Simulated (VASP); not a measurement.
A convergence study with VASP on Sn (diamond): a few settings are varied, all else stays as given below, so the limit is that of these other settings. The cell's lengths are 1 % over those of the tabulated start and one atom is moved, so it is off equilibrium.

```
CELL_PARAMETERS angstrom
      0.00000     3.27694     3.27694
      3.27694     0.00000     3.27694
      3.27694     3.27694     0.00000
ATOMIC_POSITIONS crystal
  Sn 0.00000 0.00000 0.00000
  Sn 0.24075 0.25925 0.25925
```

Level of theory: PBEsol GGA, VASP's PBE PAW potentials (set 64) (plane waves; VASP). The last row used: 550 eV cut-off, 6×6×6 Γ-centred mesh, Gaussian smearing of 0.050 eV, potentials Sn_d.

```csv
setting,E (eV/atom),pressure (GPa),largest force (eV/Å),electronic steps
"ALGO = Normal, EDIFF = 1E-2",-4.2082,-0.98,0.445,8
"ALGO = Normal, EDIFF = 1E-3",-4.2085,-0.43,0.441,9
"ALGO = Normal, EDIFF = 1E-4",-4.2085,-0.14,0.441,10
"ALGO = Normal, EDIFF = 1E-5",-4.2085,-0.16,0.440,10
"ALGO = Normal, EDIFF = 1E-6",-4.2085,-0.21,0.440,12
"ALGO = Normal, EDIFF = 1E-7",-4.2085,-0.22,0.440,12
"ALGO = Normal, EDIFF = 1E-8",-4.2085,-0.22,0.440,14
"ALGO = Normal, EDIFF = 1E-9",-4.2085,-0.21,0.440,15
"ALGO = Fast, EDIFF = 1E-2",-4.2082,-1.87,0.450,8
"ALGO = Fast, EDIFF = 1E-3",-4.2084,0.56,0.444,9
"ALGO = Fast, EDIFF = 1E-4",-4.2085,-0.23,0.441,10
"ALGO = Fast, EDIFF = 1E-5",-4.2085,-0.23,0.441,11
"ALGO = Fast, EDIFF = 1E-6",-4.2085,-0.28,0.440,12
"ALGO = Fast, EDIFF = 1E-7",-4.2085,-0.23,0.440,15
"ALGO = Fast, EDIFF = 1E-8",-4.2085,-0.21,0.440,18
"ALGO = Fast, EDIFF = 1E-9",-4.2085,-0.21,0.440,21
"ALGO = All, EDIFF = 1E-2",-4.2073,-1.17,0.433,8
"ALGO = All, EDIFF = 1E-3",-4.2084,-0.41,0.441,10
"ALGO = All, EDIFF = 1E-4",-4.2085,-0.17,0.440,12
"ALGO = All, EDIFF = 1E-5",-4.2085,-0.20,0.440,14
"ALGO = All, EDIFF = 1E-6",-4.2085,-0.21,0.440,16
"ALGO = All, EDIFF = 1E-7",-4.2085,-0.21,0.440,17
"ALGO = All, EDIFF = 1E-8",-4.2085,-0.21,0.440,20
"ALGO = All, EDIFF = 1E-9",-4.2085,-0.21,0.440,22
```

Left out are rungs that failed or repeat a setting and relaxations that didn't move; long series are thinned to 24 rows.

The compound is Sn in the diamond structure, grey tin, stable below 13 °C. The cell was not relaxed at this level, it is distorted from the ideal structure.
